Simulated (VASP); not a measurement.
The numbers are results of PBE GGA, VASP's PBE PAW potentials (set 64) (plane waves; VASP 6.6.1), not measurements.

VASP ran on this input.

KPOINTS:
```
Automatic mesh
0
Gamma
2 2 2
0 0 0
```

POSCAR:
```
Si
1
    0.0000000000     8.3634978828     8.3634978828
    8.3634978828     0.0000000000     8.3634978828
    8.3634978828     8.3634978828     0.0000000000
Si
54
Direct
  0.0000000000   0.0000000000   0.0000000000
  0.0000000000   0.0000000000   0.3333333333
  0.0000000000   0.0000000000   0.6666666667
  0.0000000000   0.3333333333   0.0000000000
  0.0000000000   0.3333333333   0.3333333333
  0.0000000000   0.3333333333   0.6666666667
  0.0000000000   0.6666666667   0.0000000000
  0.0000000000   0.6666666667   0.3333333333
  0.0000000000   0.6666666667   0.6666666667
  0.3333333333   0.0000000000   0.0000000000
  0.3333333333   0.0000000000   0.3333333333
  0.3333333333   0.0000000000   0.6666666667
  0.3333333333   0.3333333333   0.0000000000
  0.3333333333   0.3333333333   0.3333333333
  0.3333333333   0.3333333333   0.6666666667
  0.3333333333   0.6666666667   0.0000000000
  0.3333333333   0.6666666667   0.3333333333
  0.3333333333   0.6666666667   0.6666666667
  0.6666666667   0.0000000000   0.0000000000
  0.6666666667   0.0000000000   0.3333333333
  0.6666666667   0.0000000000   0.6666666667
  0.6666666667   0.3333333333   0.0000000000
  0.6666666667   0.3333333333   0.3333333333
  0.6666666667   0.3333333333   0.6666666667
  0.6666666667   0.6666666667   0.0000000000
  0.6666666667   0.6666666667   0.3333333333
  0.6666666667   0.6666666667   0.6666666667
  0.0833333333   0.0833333333   0.0833333333
  0.0833333333   0.0833333333   0.4166666667
  0.0833333333   0.0833333333   0.7500000000
  0.0833333333   0.4166666667   0.0833333333
  0.0833333333   0.4166666667   0.4166666667
  0.0833333333   0.4166666667   0.7500000000
  0.0833333333   0.7500000000   0.0833333333
  0.0833333333   0.7500000000   0.4166666667
  0.0833333333   0.7500000000   0.7500000000
  0.4166666667   0.0833333333   0.0833333333
  0.4166666667   0.0833333333   0.4166666667
  0.4166666667   0.0833333333   0.7500000000
  0.4166666667   0.4166666667   0.0833333333
  0.4166666667   0.4166666667   0.4166666667
  0.4166666667   0.4166666667   0.7500000000
  0.4166666667   0.7500000000   0.0833333333
  0.4166666667   0.7500000000   0.4166666667
  0.4166666667   0.7500000000   0.7500000000
  0.7500000000   0.0833333333   0.0833333333
  0.7500000000   0.0833333333   0.4166666667
  0.7500000000   0.0833333333   0.7500000000
  0.7500000000   0.4166666667   0.0833333333
  0.7500000000   0.4166666667   0.4166666667
  0.7500000000   0.4166666667   0.7500000000
  0.7500000000   0.7500000000   0.0833333333
  0.7500000000   0.7500000000   0.4166666667
  0.7500000000   0.7500000000   0.7500000000
```

**QPOINTS**
```
k-points along high-symmetry lines
13
Line-mode
Cartesian
  0.000000   0.000000   0.000000 ! GAMMA
  0.000000   0.179351  -0.000000 ! X

  0.000000   0.179351  -0.000000 ! X
  0.044838   0.179351   0.044838 ! U

  0.134513   0.134513  -0.000000 ! K
  0.000000   0.000000   0.000000 ! GAMMA

  0.000000   0.000000   0.000000 ! GAMMA
  0.089675   0.089675   0.089675 ! L

  0.089675   0.089675   0.089675 ! L
  0.089675   0.179351  -0.000000 ! W

  0.089675   0.179351  -0.000000 ! W
  0.000000   0.179351  -0.000000 ! X
```

INCAR:
```
# general
SYSTEM           = Si
PREC             = Accurate
ENCUT            = 400
LREAL            = .FALSE.   # projection in real space or not
LASPH            = .TRUE.   # aspherical one-centre terms

# electronic loop
EDIFF            = 1E-7   # SCF stop (eV)
NELM             = 100
ALGO             = Normal   # blocked Davidson

# smearing
ISMEAR           = 0
SIGMA            = 0.05

# functional
GGA              = PE   # PBE

# ions
IBRION           = 6
NSW              = 1   # most ionic steps
ISIF             = 2   # forces and stress, cell fixed
POTIM            = 0.015   # step
NFREE            = 2

# output
LWAVE            = .FALSE.
LCHARG           = .FALSE.

# other
LPHON_DISPERSION = .TRUE.
```

POTCAR, in this order: Si (PBE.64 set). Program: vasp_std.

What VASP printed:

### OUTCAR
```
 ion  position               nearest neighbor table
   1  0.000  0.000  0.000-  28 2.41  30 2.41  34 2.41  46 2.41
   2  0.000  0.000  0.333-  28 2.41  29 2.41  35 2.41  47 2.41
   3  0.000  0.000  0.667-  30 2.41  29 2.41  36 2.41  48 2.41
   4  0.000  0.333  0.000-  28 2.41  31 2.41  33 2.41  49 2.41
   5  0.000  0.333  0.333-  29 2.41  31 2.41  50 2.41  32 2.41
   6  0.000  0.333  0.667-  30 2.41  32 2.41  33 2.41  51 2.41
   7  0.000  0.667  0.000-  34 2.41  31 2.41  36 2.41  52 2.41
   8  0.000  0.667  0.333-  32 2.41  34 2.41  35 2.41  53 2.41
   9  0.000  0.667  0.667-  36 2.41  35 2.41  33 2.41  54 2.41
  10  0.333  0.000  0.000-  28 2.41  37 2.41  39 2.41  43 2.41
  11  0.333  0.000  0.333-  29 2.41  37 2.41  44 2.41  38 2.41
  12  0.333  0.000  0.667-  30 2.41  38 2.41  39 2.41  45 2.41
  13  0.333  0.333  0.000-  31 2.41  37 2.41  42 2.41  40 2.41
  14  0.333  0.333  0.333-  32 2.41  38 2.41  40 2.41  41 2.41
  15  0.333  0.333  0.667-  33 2.41  39 2.41  41 2.41  42 2.41
  16  0.333  0.667  0.000-  34 2.41  40 2.41  43 2.41  45 2.41
  17  0.333  0.667  0.333-  35 2.41  41 2.41  43 2.41  44 2.41
  18  0.333  0.667  0.667-  36 2.41  42 2.41  44 2.41  45 2.41
  19  0.667  0.000  0.000-  46 2.41  37 2.41  48 2.41  52 2.41
  20  0.667  0.000  0.333-  38 2.41  46 2.41  47 2.41  53 2.41
  21  0.667  0.000  0.667-  48 2.41  47 2.41  39 2.41  54 2.41
  22  0.667  0.333  0.000-  40 2.41  46 2.41  49 2.41  51 2.41
  23  0.667  0.333  0.333-  41 2.41  47 2.41  49 2.41  50 2.41
  24  0.667  0.333  0.667-  42 2.41  48 2.41  50 2.41  51 2.41
  25  0.667  0.667  0.000-  52 2.41  49 2.41  43 2.41  54 2.41
  26  0.667  0.667  0.333-  44 2.41  50 2.41  52 2.41  53 2.41
  27  0.667  0.667  0.667-  54 2.41  51 2.41  53 2.41  45 2.41
  28  0.083  0.083  0.083-   1 2.41   2 2.41   4 2.41  10 2.41
  29  0.083  0.083  0.417-   2 2.41   3 2.41   5 2.41  11 2.41
  30  0.083  0.083  0.750-   3 2.41   1 2.41   6 2.41  12 2.41
  31  0.083  0.417  0.083-   4 2.41   5 2.41   7 2.41  13 2.41
  32  0.083  0.417  0.417-   6 2.41   8 2.41  14 2.41   5 2.41
  33  0.083  0.417  0.750-   4 2.41   6 2.41   9 2.41  15 2.41
  34  0.083  0.750  0.083-   7 2.41   1 2.41   8 2.41  16 2.41
  35  0.083  0.750  0.417-   2 2.41   8 2.41   9 2.41  17 2.41
  36  0.083  0.750  0.750-   9 2.41   7 2.41   3 2.41  18 2.41
  37  0.417  0.083  0.083-  10 2.41  11 2.41  13 2.41  19 2.41
  38  0.417  0.083  0.417-  12 2.41  14 2.41  20 2.41  11 2.41
  39  0.417  0.083  0.750-  10 2.41  12 2.41  15 2.41  21 2.41
  40  0.417  0.417  0.083-  14 2.41  16 2.41  22 2.41  13 2.41
  41  0.417  0.417  0.417-  15 2.41  17 2.41  23 2.41  14 2.41
  42  0.417  0.417  0.750-  13 2.41  18 2.41  24 2.41  15 2.41
  43  0.417  0.750  0.083-  10 2.41  16 2.41  17 2.41  25 2.41
  44  0.417  0.750  0.417-  11 2.41  18 2.41  26 2.41  17 2.41
  45  0.417  0.750  0.750-  12 2.41  16 2.41  18 2.41  27 2.41
  46  0.750  0.083  0.083-  19 2.41   1 2.41  20 2.41  22 2.41
  47  0.750  0.083  0.417-   2 2.41  20 2.41  21 2.41  23 2.41
  48  0.750  0.083  0.750-  21 2.41  19 2.41   3 2.41  24 2.41
  49  0.750  0.417  0.083-   4 2.41  22 2.41  23 2.41  25 2.41
  50  0.750  0.417  0.417-   5 2.41  24 2.41  26 2.41  23 2.41
  51  0.750  0.417  0.750-   6 2.41  22 2.41  24 2.41  27 2.41
  52  0.750  0.750  0.083-  25 2.41  19 2.41   7 2.41  26 2.41
  53  0.750  0.750  0.417-   8 2.41  20 2.41  26 2.41  27 2.41
  54  0.750  0.750  0.750-  27 2.41  21 2.41  25 2.41   9 2.41
  LATTYP: Found a face centered cubic cell.
 ALAT       =    16.7269957656
 Subroutine PRICEL returns following result:
  LATTYP: Found a face centered cubic cell.
 ALAT       =     5.5756652546
 Subroutine GETGRP returns: Found 48 space group operations
The static configuration has the point symmetry T_d .
 The point group associated with its full space group is O_h .
The dynamic configuration has the point symmetry T_d .
 Subroutine INISYM returns: Found 48 space group operations
 Subroutine IBZKPT returns following result:
 Found      3 irreducible k-points:

 Following reciprocal coordinates:
            Coordinates               Weight
  0.000000  0.000000  0.000000      1.000000
  0.500000  0.000000  0.000000      4.000000
  0.500000  0.500000  0.000000      3.000000
 Subroutine IBZKPT_HF returns following result:
   k-points           NKPTS =      3   k-points in BZ     NKDIM =      3   number of bands    NBANDS=    136
...
```

OSZICAR:
```
       N       E                     dE             d eps       ncg     rms          rms(c)
DAV:   1     0.485835771027E+03    0.48584E+03   -0.69672E+04   816   0.105E+03
DAV:   2    -0.242039453665E+03   -0.72788E+03   -0.69368E+03   992   0.168E+02
DAV:   3    -0.293626369981E+03   -0.51587E+02   -0.50801E+02   984   0.405E+01
DAV:   4    -0.295092640274E+03   -0.14663E+01   -0.14553E+01  1000   0.827E+00
DAV:   5    -0.295142465498E+03   -0.49825E-01   -0.49710E-01   992   0.139E+00    0.230E+01
DAV:   6    -0.292552672545E+03    0.25898E+01   -0.14067E+00   936   0.206E+00    0.140E+01
DAV:   7    -0.291297571026E+03    0.12551E+01   -0.31205E+00   888   0.318E+00    0.787E-01
DAV:   8    -0.291330872310E+03   -0.33301E-01   -0.16229E-01   936   0.805E-01    0.347E-01
DAV:   9    -0.291336730390E+03   -0.58581E-02   -0.91656E-03   992   0.215E-01    0.281E-01
DAV:  10    -0.291338756693E+03   -0.20263E-02   -0.44805E-03   872   0.140E-01    0.142E-01
DAV:  11    -0.291338787924E+03   -0.31231E-04   -0.16935E-04   952   0.278E-02    0.929E-03
DAV:  12    -0.291338808362E+03   -0.20438E-04   -0.25604E-05   952   0.111E-02    0.112E-02
DAV:  13    -0.291338800175E+03    0.81867E-05   -0.46770E-06   952   0.375E-03    0.116E-03
DAV:  14    -0.291338800222E+03   -0.47035E-07   -0.76746E-08   600   0.600E-04
   1 F= -.29133880E+03 E0= -.29133880E+03  d E =-.501840E-11
 Found     1 degrees of freedom:
       N       E                     dE             d eps       ncg     rms          rms(c)
DAV:   1    -0.291337270666E+03    0.15295E-02   -0.52752E-02  1472   0.422E-01    0.103E-01
DAV:   2    -0.291337539054E+03   -0.26839E-03   -0.29461E-03  1664   0.104E-01    0.378E-02
DAV:   3    -0.291337521830E+03    0.17223E-04   -0.90280E-05  1600   0.211E-02    0.217E-02
DAV:   4    -0.291337519858E+03    0.19727E-05   -0.35526E-05  1616   0.112E-02    0.654E-03
DAV:   5    -0.291337520348E+03   -0.49059E-06   -0.53640E-06  1632   0.465E-03    0.467E-03
DAV:   6    -0.291337520422E+03   -0.73360E-07   -0.42145E-07  1568   0.135E-03
   2 F= -.29133752E+03 E0= -.29133752E+03  d E =-.471821E-11
       N       E                     dE             d eps       ncg     rms          rms(c)
DAV:   1    -0.291336760118E+03    0.76023E-03   -0.17203E-01  1432   0.702E-01    0.189E-01
DAV:   2    -0.291337579087E+03   -0.81897E-03   -0.93953E-03  1672   0.186E-01    0.737E-02
DAV:   3    -0.291337519224E+03    0.59863E-04   -0.34999E-04  1624   0.404E-02    0.392E-02
DAV:   4    -0.291337518952E+03    0.27203E-06   -0.11239E-04  1624   0.200E-02    0.134E-02
DAV:   5    -0.291337520314E+03   -0.13624E-05   -0.12425E-05  1632   0.740E-03    0.801E-03
DAV:   6    -0.291337520444E+03   -0.13015E-06   -0.13643E-06  1680   0.233E-03    0.371E-03
DAV:   7    -0.291337520388E+03    0.55701E-07   -0.22796E-07  1304   0.960E-04
   3 F= -.29133752E+03 E0= -.29133752E+03  d E =-.603241E-11
```

File OUTCAR:
```
------------------------ aborting loop because EDIFF is reached ----------------------------------------
  FORCE on cell =-STRESS in cart. coord.  units (eV):
  Direction    XX          YY          ZZ          XY          YZ          ZX
  --------------------------------------------------------------------------------------
  Total      -33.1088408    -33.1056533    -33.1056533      0.0000000     -0.0998781      0.0000000
  in kB      -45.3378277    -45.3334630    -45.3334630      0.0000000     -0.1367688      0.0000000
  external PRESSURE =     -45.3349179 kB  Pullay stress =       0.0000000 kB
  volume of cell :     1170.02
      direct lattice vectors                 reciprocal lattice vectors
     0.000000000  8.363497883  8.363497883    -0.059783599  0.059783599  0.059783599
     8.363497883  0.000000000  8.363497883     0.059783599 -0.059783599  0.059783599
     8.363497883  8.363497883  0.000000000     0.059783599  0.059783599 -0.059783599
 POSITION                                       TOTAL-FORCE (eV/Angst)
 -----------------------------------------------------------------------------------
     -0.01500      0.00000      0.00000         0.171012      0.000000      0.000000
      2.78783      2.78783      0.00000        -0.002350     -0.002938     -0.001015
      5.57567      5.57567      0.00000        -0.002398     -0.002982      0.001038
      2.78783      0.00000      2.78783        -0.002350     -0.001015     -0.002938
      5.57567      2.78783      2.78783        -0.000453     -0.000687     -0.000687
      8.36350      5.57567      2.78783         0.007635      0.001034     -0.001034
      5.57567      0.00000      5.57567        -0.002398      0.001038     -0.002982
      8.36350      2.78783      5.57567         0.007635     -0.001034      0.001034
     11.15133      5.57567      5.57567        -0.000469     -0.000677     -0.000677
      0.00000      2.78783      2.78783         0.007596      0.001025      0.001025
      2.78783      5.57567      2.78783        -0.000467     -0.000670      0.000670
      5.57567      8.36350      2.78783        -0.002398     -0.001038      0.002982
      2.78783      2.78783      5.57567        -0.000467      0.000670     -0.000670
      5.57567      5.57567      5.57567        -0.000453      0.000687      0.000687
      8.36350      8.36350      5.57567        -0.000560     -0.000001      0.000047
      5.57567      2.78783      8.36350        -0.002398      0.002982     -0.001038
      8.36350      5.57567      8.36350        -0.000560      0.000047     -0.000001
     11.15133      8.36350      8.36350        -0.000500      0.000000      0.000000
      0.00000      5.57567      5.57567         0.007596     -0.001025     -0.001025
      2.78783      8.36350      5.57567        -0.002350      0.001015      0.002938
      5.57567     11.15133      5.57567        -0.000455     -0.000683      0.000683
      2.78783      5.57567      8.36350        -0.002350      0.002938      0.001015
      5.57567      8.36350      8.36350        -0.000408      0.000000      0.000000
      8.36350     11.15133      8.36350        -0.000560     -0.000047      0.000001
      5.57567      5.57567     11.15133        -0.000455      0.000683     -0.000683
      8.36350      8.36350     11.15133        -0.000560      0.000001     -0.000047
     11.15133     11.15133     11.15133        -0.000469      0.000677      0.000677
      1.39392      1.39392      1.39392        -0.042665     -0.024011     -0.024011
      4.18175      4.18175      1.39392        -0.000343      0.000136      0.000039
      6.96958      6.96958      1.39392        -0.043325     -0.025093      0.025093
      4.18175      1.39392      4.18175        -0.000343      0.000039      0.000136
      6.96958      4.18175      4.18175        -0.005119      0.000000      0.000000
      9.75741      6.96958      4.18175         0.000652      0.000985      0.000588
      6.96958      1.39392      6.96958        -0.043325      0.025093     -0.025093
      9.75741      4.18175      6.96958         0.000652      0.000588      0.000985
     12.54525      6.96958      6.96958         0.000057      0.000605      0.000605
      1.39392      4.18175      4.18175        -0.004980      0.000000      0.000000
      4.18175      6.96958      4.18175        -0.000343     -0.000039     -0.000136
      6.96958      9.75741      4.18175         0.000675      0.000958     -0.000604
      4.18175      4.18175      6.96958        -0.000343     -0.000136     -0.000039
      6.96958      6.96958      6.96958         0.000448      0.000058      0.000058
      9.75741      9.75741      6.96958         0.000467      0.000078     -0.000078
      6.96958      4.18175      9.75741         0.000675     -0.000604      0.000958
      9.75741      6.96958      9.75741         0.000467     -0.000078      0.000078
     12.54525      9.75741      9.75741         0.000057     -0.000605     -0.000605
      1.39392      6.96958      6.96958        -0.042665      0.024011      0.024011
      4.18175      9.75741      6.96958         0.000047      0.000589     -0.000589
      6.96958     12.54525      6.96958         0.000675      0.000604     -0.000958
      4.18175      6.96958      9.75741         0.000047     -0.000589      0.000589
      6.96958      9.75741      9.75741         0.000448     -0.000058     -0.000058
      9.75741     12.54525      9.75741         0.000652     -0.000588     -0.000985
      6.96958      6.96958     12.54525         0.000675     -0.000958      0.000604
      9.75741      9.75741     12.54525         0.000652     -0.000985     -0.000588
     12.54525     12.54525     12.54525         0.000454      0.000000      0.000000
 -----------------------------------------------------------------------------------
    total drift:                               -0.000010     -0.000000     -0.000000
  FREE ENERGIE OF THE ION-ELECTRON SYSTEM (eV)
  ---------------------------------------------------
  free  energy   TOTEN  =      -291.3375203884 eV

  energy  without entropy=     -291.3375203884  energy(sigma->0) =     -291.33752039
```
(Selected blocks of OUTCAR.)

The cell is a 3×3×3 supercell of Si (diamond), stretched on purpose to 1.06 times the equilibrium volume for a series of phonons against volume; hence the negative pressure. The last forces and stress are those with one atom displaced by 0.015 Å.
